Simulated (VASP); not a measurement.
# Sr2TeO (P4/mmm) in VASP: a series of runs, part 2 of 2

VASP 6.6.1.

### 3 Single point, PBE (species swapped into the SrFeO2 type (P4/mmm, No. 123))

Input file INCAR:

```
ALGO = Normal
EDIFF = 1E-7
ENCUT = 520
GGA = PE
ISIF = 2
ISMEAR = 0
LASPH = True
LCHARG = True
LELF = True
LREAL = False
LVHAR = True
LWAVE = False
NBANDS = 24
NELM = 60
PREC = Accurate
SIGMA = 0.1
```

Input file KPOINTS:

```
k-points
0
Gamma
  4 4 4
```

Input file POSCAR:

```
Sr2TeO
1.0
    4.8045401900      0.0000000000      0.0000000000
    0.0000000000      4.8045401900      0.0000000000
    0.0000000000      0.0000000000      4.1830545700
Sr Te O
2 1 1
Direct
    0.5000000000      0.0000000000      0.0000000000
    0.0000000000      0.5000000000      0.0000000000
    0.5000000000      0.5000000000      0.5000000000
    0.0000000000      0.0000000000      0.0000000000
```

Potentials or basis: VASP PAW PBE potentials, release 64 (Sr_sv, Te, O).

Started as:

```console
$ cat potpaw_PBE.64/Sr_sv/POTCAR potpaw_PBE.64/Te/POTCAR potpaw_PBE.64/O/POTCAR > POTCAR
$ mpirun -np 1 vasp_std > vasp.out
```

OUTCAR:

```text
EDIFF = 1E-7
   ENCUT = 520
   GGA = PE
   ISIF = 2
   ISMEAR = 0
   LASPH = True
   LREAL = False
   NELM = 60
   PREC = Accurate

 ion  position               nearest neighbor table
   1  0.500  0.000  0.000-   4 2.40   4 2.40   3 3.19   3 3.19   3 3.19   3 3.19   2 3.40   2 3.40
                             2 3.40   2 3.40
   2  0.000  0.500  0.000-   4 2.40   4 2.40   3 3.19   3 3.19   3 3.19   3 3.19   1 3.40   1 3.40
                             1 3.40   1 3.40
   3  0.500  0.500  0.500-   1 3.19   2 3.19   1 3.19   2 3.19   1 3.19   1 3.19   2 3.19   2 3.19

   4  0.000  0.000  0.000-   1 2.40   2 2.40   2 2.40   1 2.40

  LATTYP: Found a simple tetragonal cell.
 ALAT       =     4.8045401900
 C/A-ratio  =     0.8706461814

  Lattice vectors:

 A1 = (   4.8045401900,   0.0000000000,   0.0000000000)
 A2 = (   0.0000000000,   4.8045401900,   0.0000000000)
 A3 = (   0.0000000000,   0.0000000000,   4.1830545700)

Analysis of symmetry for initial positions (statically):
=====================================================================
 Subroutine PRICEL returns:
 Original cell was already a primitive cell.

 Routine SETGRP: Setting up the symmetry group for a
 simple tetragonal supercell.

 Subroutine GETGRP returns: Found 16 space group operations
 (whereof 16 operations were pure point group operations)
 out of a pool of 16 trial point group operations.

The static configuration has the point symmetry D_4h.

Analysis of symmetry for dynamics (positions and initial velocities):
=====================================================================
 Subroutine PRICEL returns:
 Original cell was already a primitive cell.

 Routine SETGRP: Setting up the symmetry group for a
 simple tetragonal supercell.

 Subroutine GETGRP returns: Found 16 space group operations
 (whereof 16 operations were pure point group operations)
 out of a pool of 16 trial point group operations.

The dynamic configuration has the point symmetry D_4h.

 Subroutine INISYM returns: Found 16 space group operations
 (whereof 16 operations are pure point group operations),
 and found     1 'primitive' translations

----------------------------------------------------------------------------------------

                                     Primitive cell

  volume of cell :      96.5600

  direct lattice vectors                    reciprocal lattice vectors
     4.804540190  0.000000000  0.000000000     0.208136463  0.000000000  0.000000000
     0.000000000  4.804540190  0.000000000     0.000000000  0.208136463  0.000000000
     0.000000000  0.000000000  4.183054570     0.000000000  0.000000000  0.239059755

  length of vectors
     4.804540190  4.804540190  4.183054570     0.208136463  0.208136463  0.239059755

  position of ions in fractional coordinates (direct lattice)
     0.500000000  0.000000000  0.000000000
     0.000000000  0.500000000  0.000000000
     0.500000000  0.500000000  0.500000000
     0.000000000  0.000000000  0.000000000

  ion indices of the primitive-cell ions
   primitive index   ion index
[... 24 lines left out ...]
     0.000000000  0.000000000  0.000000000

 Subroutine IBZKPT returns following result:
 ===========================================

 Found     18 irreducible k-points:

 Following reciprocal coordinates:
            Coordinates               Weight
  0.000000  0.000000  0.000000      1.000000
  0.250000  0.000000  0.000000      4.000000
  0.500000  0.000000  0.000000      2.000000
  0.250000  0.250000  0.000000      4.000000
  0.500000  0.250000  0.000000      4.000000
  0.500000  0.500000  0.000000      1.000000
[... 10 lines left out ...]
  0.500000  0.250000  0.500000      4.000000
  0.500000  0.500000  0.500000      1.000000
   k-points           NKPTS =     18   k-points in BZ     NKDIM =     18   number of bands    NBANDS=     24
   number of dos      NEDOS =    301   number of ions     NIONS =      4
   total plane-waves  NPLWV =  41472
   dimension x,y,z NGX =    36 NGY =   36 NGZ =   32
   dimension x,y,z NGXF=    72 NGYF=   72 NGZF=   64
   ions per type =               2   1   1
   NGX,Y,Z   is equivalent  to a cutoff of  12.46, 12.46, 12.72 a.u.
   NGXF,Y,Z  is equivalent  to a cutoff of  24.91, 24.91, 25.44 a.u.
 SYSTEM =  unknown system
   PREC   = accura    normal or accurate (medium, high low for compatibility)
   ISTART =      0    job   : 0-new  1-cont  2-samecut
   ICHARG =      2    charge: 1-file 2-atom 10-const
   ISPIN  =      1    spin polarized calculation?
   LNONCOLLINEAR =      F non collinear calculations
   LSORBIT =      F    spin-orbit coupling
   LASPH  =      T    aspherical Exc in radial PAW
   ENCUT  =  520.0 eV  38.22 Ry    6.18 a.u.   8.93  8.93  7.78*2*pi/ulx,y,z
   NELM   =     60;   NELMIN=  2; NELMDL= -5     # of ELM steps
   EDIFF  = 0.1E-06   stopping-criterion for ELM
   LREAL  =      F    real-space projection
   EDIFFG = 0.1E-05   stopping-criterion for IOM
   NSW    =      0    number of steps for IOM
   IBRION =     -1    ionic relax: 0-MD 1-quasi-New 2-CG
   NFREE  =      0    steps in history (QN), initial steepest desc. (CG)
   ISIF   =      2    stress and relaxation
   ISYM   =      2    0-nonsym 1-usesym 2-fastsym
   POTIM  = 0.5000    time-step for ionic-motion
   TEBEG  =    0.0;   TEEND  =   0.0 temperature during run
   PSTRESS=    0.0 pullay stress
   NELECT =      32.0000    total number of electrons
   NUPDOWN=      -1.0000    fix difference up-down
   EMIN   =  10.00;   EMAX   =-10.00  energy-range for DOS
   EFERMI =   0.00;   METHOD = LEGACY
   ISMEAR =     0;   SIGMA  =   0.10  broadening in eV -4-tet -1-fermi 0-gaus
   EFERMI_NEDOS =   21; number of points for ismear=-14 and -15
   IALGO  =     38    algorithm
   IMIX   =      4    mixing-type and parameters
     AMIX     =   0.40;   BMIX     =  1.00
     AMIX_MAG =   1.60;   BMIX_MAG =  1.00
  volume/ion in A,a.u.               =      24.14       162.90
  Fermi-wavevector in a.u.,A,eV,Ry     =   1.132902  2.140875 17.462635  1.283467
  Thomas-Fermi vector in A             =   2.269604
   LORBIT       =      0    0 simple, 1 ext, 2 COOP (PROOUT), +10 PAW based schemes
   GGA     = PE    functional components
   LHFCALC =     F    Hartree Fock is set to
   AEXX    =    0.0000 exact exchange contribution
   IVDW    =     0    specifies the selected vdW correction
   LEPSILON=     F    determine dielectric tensor
   LRPA    =     F    only Hartree local field effects (RPA)
 non-spin polarized calculation
 Gauss-broadening in eV      SIGMA  =   0.10
  energy-cutoff  :      520.00
  volume of cell :       96.56
 maximum number of plane-waves:      2616
 NGX is ok and might be reduce to    36
   NGX = 17   NGY = 17   NGZ = 15

 number of electron      31.9999995 magnetization

 Free energy of the ion-electron system (eV)
  ---------------------------------------------------
  ext. energy  EPLUGINS =         0.00000000
  ---------------------------------------------------
  free energy    TOTEN  =       -18.70313073 eV

  energy without entropy =      -18.70313073  energy(sigma->0) =      -18.70313073

 E-fermi :   3.9202     XC(G=0):  -9.4080

 val. band max:        3.3784720737   @ k =   0.0000   0.0000   0.0000
 cond. band min:       4.4130660389   @ k =   0.0000   0.0000   0.0000
 fundamental gap:      1.0345939651
 Fermi energy:         3.9202253479

 k-point     1 :       0.0000    0.0000    0.0000
  band No.  band energies     occupation
      1     -30.3135      2.00000
      2     -30.1304      2.00000
      3     -12.8660      2.00000
      4     -12.8660      2.00000
      5     -12.4793      2.00000
      6     -12.2331      2.00000
[... 475 lines left out ...]
     23      10.8784      0.00000
     24      11.2267      0.00000

------------------------ aborting loop because EDIFF is reached ----------------------------------------

  FORCE on cell =-STRESS in cart. coord.  units (eV):
  Direction    XX          YY          ZZ          XY          YZ          ZX
  --------------------------------------------------------------------------------------
  -------------------------------------------------------------------------------------
  Total        7.5008595      7.5008595      6.9370587      0.0000000      0.0000000     -0.0000000
  in kB      124.4584592    124.4584592    115.1035619      0.0000000      0.0000000     -0.0000000
  external PRESSURE =     121.3401601 kB  Pullay stress =       0.0000000 kB

 VOLUME and BASIS-vectors are now :
 -----------------------------------------------------------------------------
  energy-cutoff  :      520.00
  volume of cell :       96.56
      direct lattice vectors                 reciprocal lattice vectors
     4.804540190  0.000000000  0.000000000     0.208136463  0.000000000  0.000000000
     0.000000000  4.804540190  0.000000000     0.000000000  0.208136463  0.000000000
     0.000000000  0.000000000  4.183054570     0.000000000  0.000000000  0.239059755

 POSITION                                       TOTAL-FORCE (eV/Angst)
 -----------------------------------------------------------------------------------
      2.40227      0.00000      0.00000         0.000000      0.000000      0.000000
      0.00000      2.40227      0.00000         0.000000      0.000000      0.000000
      2.40227      2.40227      2.09153         0.000000      0.000000      0.000000
      0.00000      0.00000      0.00000         0.000000      0.000000      0.000000
 -----------------------------------------------------------------------------------
    total drift:                                0.000000      0.000000     -0.000000

  FREE ENERGIE OF THE ION-ELECTRON SYSTEM (eV)
  ---------------------------------------------------
  free  energy   TOTEN  =       -18.7031307270 eV

  energy  without entropy=      -18.7031307270  energy(sigma->0) =      -18.70313073
```

stdout:

```text
POSCAR found type information on POSCAR SrTeO
 POSCAR found :  3 types and       4 ions
 scaLAPACK will be used
 LDA part: xc-table for (Slater+PW92), standard interpolation
 POSCAR, INCAR and KPOINTS ok, starting setup
 FFT: planning ... GRIDC
 FFT: planning ... GRID_SOFT
 FFT: planning ... GRID
 WAVECAR not read
 entering main loop
```

Run time: 21 s. Hardware: 1 thread of Intel Xeon 6975P-C (Granite Rapids), shared host; peak memory 0.2 GiB.

Results:

- Free energy: -18.7031 eV
- Pressure: 12.1 GPa
- Band gap on the k mesh: 1.03 eV, direct

Stress tensor (GPa, compression positive):
```
12.45  0.00  0.00
 0.00 12.45  0.00
 0.00  0.00 11.51
```

Caveat: spin-orbit coupling is left out, which moves the levels of the heavy elements.
